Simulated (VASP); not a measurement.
The input files of a VASP run:

**KPOINTS**
```
Automatic mesh
0
Gamma
8 8 3
0 0 0
```

POSCAR:
```
BN
1
    1.2520000000    -2.1685280000     0.0000000000
    1.2520000000     2.1685280000     0.0000000000
    0.0000000000     0.0000000000     6.6600000000
B N
2 2
Direct
  0.3333330000   0.6666670000   0.2500000000
  0.6666670000   0.3333330000   0.7500000000
  0.6666670000   0.3333330000   0.2500000000
  0.3333330000   0.6666670000   0.7500000000
```

INCAR:
```
SYSTEM = BN
PREC = Accurate
ENCUT = 300
EDIFF = 1E-6
NELM = 100
ALGO = Normal
LREAL = .FALSE.
LASPH = .TRUE.
ISMEAR = 0
SIGMA = 0.05
GGA = PE
LWAVE = .FALSE.
LCHARG = .FALSE.
ISIF = 3
IBRION = 2
NSW = 40
EDIFFG = -0.01
```

POTCAR, in this order: B N (PBE.64 set). Program: vasp_std.

The resulting files:

### standard output
```
...
DAV:   5    -0.353064591242E+02    0.84021E-03   -0.17226E-03   588   0.319E-01    0.819E-02
DAV:   6    -0.353064468655E+02    0.12259E-04   -0.10236E-04   544   0.900E-02    0.620E-03
DAV:   7    -0.353064480588E+02   -0.11933E-05   -0.23561E-06   572   0.134E-02    0.149E-03
DAV:   8    -0.353064488775E+02   -0.81872E-06   -0.34296E-07   360   0.505E-03
   3 F= -.35306449E+02 E0= -.35306449E+02  d E =-.186684E+00
 bond charge predicted
       N       E                     dE             d eps       ncg     rms          rms(c)
DAV:   1    -0.363010151675E+02   -0.99457E+00   -0.30951E+01   480   0.498E+01    0.425E+00
DAV:   2    -0.357124095073E+02    0.58861E+00   -0.89304E-01   560   0.801E+00    0.198E+00
DAV:   3    -0.355425589629E+02    0.16985E+00   -0.29942E-01   580   0.424E+00    0.707E-01
DAV:   4    -0.355282029634E+02    0.14356E-01   -0.29551E-02   592   0.144E+00    0.220E-01
DAV:   5    -0.355278726496E+02    0.33031E-03   -0.26025E-03   560   0.422E-01    0.120E-01
DAV:   6    -0.355278415130E+02    0.31137E-04   -0.31084E-04   552   0.158E-01    0.125E-02
DAV:   7    -0.355278479896E+02   -0.64766E-05   -0.13816E-05   580   0.326E-02    0.507E-03
DAV:   8    -0.355278494628E+02   -0.14731E-05   -0.16062E-06   504   0.116E-02    0.289E-03
DAV:   9    -0.355278493351E+02    0.12761E-06   -0.84048E-08   296   0.251E-03
   4 F= -.35527849E+02 E0= -.35527849E+02  d E =-.221400E+00
 trial-energy change:   -0.221400  1 .order   -0.216782   -0.332091   -0.101474
 bond charge predicted
       N       E                     dE             d eps       ncg     rms          rms(c)
DAV:   1    -0.356758681768E+02   -0.14802E+00   -0.48547E+00   480   0.196E+01    0.169E+00
DAV:   2    -0.355813256555E+02    0.94543E-01   -0.13443E-01   580   0.312E+00    0.790E-01
DAV:   3    -0.355541953127E+02    0.27130E-01   -0.50339E-02   580   0.175E+00    0.271E-01
DAV:   4    -0.355520464144E+02    0.21489E-02   -0.46301E-03   600   0.579E-01    0.872E-02
DAV:   5    -0.355519629177E+02    0.83497E-04   -0.56970E-04   548   0.195E-01    0.503E-02
DAV:   6    -0.355519567265E+02    0.61913E-05   -0.66084E-05   548   0.722E-02    0.439E-03
DAV:   7    -0.355519575497E+02   -0.82323E-06   -0.19981E-06   528   0.126E-02
   5 F= -.35551958E+02 E0= -.35551958E+02  d E =-.245509E+00
 ZBRENT: extrapolating
 bond charge predicted
       N       E                     dE             d eps       ncg     rms          rms(c)
DAV:   1    -0.355575683478E+02   -0.56116E-02   -0.18830E-01   480   0.383E+00    0.334E-01
DAV:   2    -0.355538340396E+02    0.37343E-02   -0.50845E-03   584   0.609E-01    0.156E-01
DAV:   3    -0.355527618360E+02    0.10722E-02   -0.20513E-03   568   0.353E-01    0.529E-02
DAV:   4    -0.355526804005E+02    0.81435E-04   -0.18423E-04   604   0.116E-01    0.173E-02
DAV:   5    -0.355526763966E+02    0.40040E-05   -0.26725E-05   548   0.419E-02    0.102E-02
DAV:   6    -0.355526763623E+02    0.34280E-07   -0.30462E-06   540   0.154E-02
   6 F= -.35552676E+02 E0= -.35552676E+02  d E =-.246227E+00
 bond charge predicted
       N       E                     dE             d eps       ncg     rms          rms(c)
DAV:   1    -0.355614888577E+02   -0.88125E-02   -0.28284E-01   504   0.523E+00    0.654E-01
DAV:   2    -0.355514825407E+02    0.10006E-01   -0.23469E-02   548   0.133E+00    0.200E-01
DAV:   3    -0.355506395038E+02    0.84304E-03   -0.26445E-03   512   0.415E-01    0.700E-02
DAV:   4    -0.355505100826E+02    0.12942E-03   -0.16593E-04   600   0.113E-01    0.342E-02
DAV:   5    -0.355504932840E+02    0.16799E-04   -0.46599E-05   564   0.540E-02    0.151E-02
DAV:   6    -0.355504943415E+02   -0.10575E-05   -0.25337E-06   476   0.147E-02    0.646E-04
DAV:   7    -0.355504942520E+02    0.89500E-07   -0.14156E-07   252   0.353E-03
   7 F= -.35550494E+02 E0= -.35550494E+02  d E =0.218211E-02
 trial-energy change:    0.002182  1 .order    0.002205   -0.004736    0.009147
 bond charge predicted
       N       E                     dE             d eps       ncg     rms          rms(c)
DAV:   1    -0.355582789067E+02   -0.77846E-02   -0.12147E-01   504   0.341E+00    0.430E-01
DAV:   2    -0.355539388179E+02    0.43401E-02   -0.10174E-02   540   0.874E-01    0.130E-01
DAV:   3    -0.355535702974E+02    0.36852E-03   -0.11163E-03   520   0.269E-01    0.457E-02
DAV:   4    -0.355535076300E+02    0.62667E-04   -0.73981E-05   596   0.752E-02    0.219E-02
DAV:   5    -0.355534966340E+02    0.10996E-04   -0.19785E-05   564   0.351E-02    0.979E-03
DAV:   6    -0.355534955484E+02    0.10856E-05   -0.10205E-06   372   0.948E-03    0.497E-04
DAV:   7    -0.355534956291E+02   -0.80710E-07   -0.10797E-07   252   0.306E-03
   8 F= -.35553496E+02 E0= -.35553496E+02  d E =-.819267E-03
 reached required accuracy - stopping structural energy minimisation
```

OUTCAR:
```
------------------------ aborting loop because EDIFF is reached ----------------------------------------
  FORCE on cell =-STRESS in cart. coord.  units (eV):
  Direction    XX          YY          ZZ          XY          YZ          ZX
  --------------------------------------------------------------------------------------
  Total        0.0045980      0.0045980     -0.0049641     -0.0000000      0.0000000      0.0000000
  in kB        0.2399032      0.2399033     -0.2590056     -0.0000000      0.0000000      0.0000000
  external PRESSURE =       0.0736003 kB  Pullay stress =       0.0000000 kB
  volume of cell :       30.71
      direct lattice vectors                 reciprocal lattice vectors
     1.238749743 -2.145577868  0.000000000     0.403632778 -0.233037452  0.000000000
     1.238749743  2.145577868 -0.000000000     0.403632778  0.233037452 -0.000000000
    -0.000000000  0.000000000  5.776736908    -0.000000000  0.000000000  0.173108109
  FREE ENERGIE OF THE ION-ELECTRON SYSTEM (eV)
  ---------------------------------------------------
  free  energy   TOTEN  =       -35.5534956291 eV

  energy  without entropy=      -35.5534956291  energy(sigma->0) =      -35.55349563

 reached required accuracy - stopping structural energy minimisation
```
(Selected blocks of OUTCAR.)

Read input and log: which fault does this run have?
(A) IBRION is misspelt, so VASP ignores the line and takes its default
(B) ENCUT is too low for a cell relaxation, so Pulay stress biases the volume
(C) the lattice vectors carry noise near SYMPREC
(D) molecular dynamics (IBRION = 0) was asked for without POTIM

B, ENCUT is too low for a cell relaxation, so Pulay stress biases the volume. The run ends without an error. Against the run at ENCUT = 520, the volume is 23 % smaller, mostly through the layer spacing (c = 5.78 Å against 7.28 Å). The effect is this large because the layers are soft along c: PBE without a dispersion correction barely binds them. The energy per atom (σ→0) is 0.092 eV lower, but energies at different cutoffs can't be compared, so this doesn't make the collapsed cell more stable.

To mend it, set ENCUT = 520.

The mended run (PBE GGA, plane waves, VASP's PBE PAW potentials (set 64)) converges, and its OSZICAR ends with
```
   7 F= -.35184729E+02 E0= -.35184729E+02  d E =-.255737E-01
```
Its layer spacing is still no reliable value for real BN: that needs a dispersion correction, and a restart from the relaxed cell, since the plane-wave basis is kept from the starting cell.

The compound is BN in the hex structure.
